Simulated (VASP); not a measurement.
A convergence study with VASP on Au (fcc): one setting is varied, all else stays as given below, so the limit is that of these other settings.

```
Au
1.0
    0.00000     2.04000     2.04000
    2.04000     0.00000     2.04000
    2.04000     2.04000     0.00000
Au
1
Direct
  0.00000   0.00000   0.00000
```

The numbers are results of LDA (Ceperley-Alder, Perdew-Zunger), VASP's LDA PAW potentials (set 64) (plane waves; VASP), not measurements. The tightest run used: 550 eV cut-off, 25×25×25 Γ-centred mesh, first-order Methfessel-Paxton smearing of 0.10 eV, potentials Au.

```
setting        E (eV/atom)  pressure (GPa)  irreducible k-points
-------------  -----------  --------------  --------------------
1×1×1 mesh        -15.1844          -97.72                     1
2×2×2 mesh         -0.9782           47.23                     3
3×3×3 mesh         -4.8293           -9.93                     4
4×4×4 mesh         -4.2257           -2.11                     8
5×5×5 mesh         -4.5491           -4.34                    10
6×6×6 mesh         -4.3659           -2.51                    16
7×7×7 mesh         -4.4934           -4.09                    20
8×8×8 mesh         -4.4001           -2.87                    29
9×9×9 mesh         -4.4655           -3.94                    35
10×10×10 mesh      -4.4183           -3.37                    47
```

### Question
These are the cheaper rows. Estimate the results at 25×25×25 mesh, and how far the last row shown lies from them.

### Answer

```csv
quantity,tightest run,last row shown is off by
E (eV/atom),-4.4390,0.0207
pressure (GPa),-3.92,0.55
```

The compound is Au in the fcc structure. The cell was not relaxed at this level.
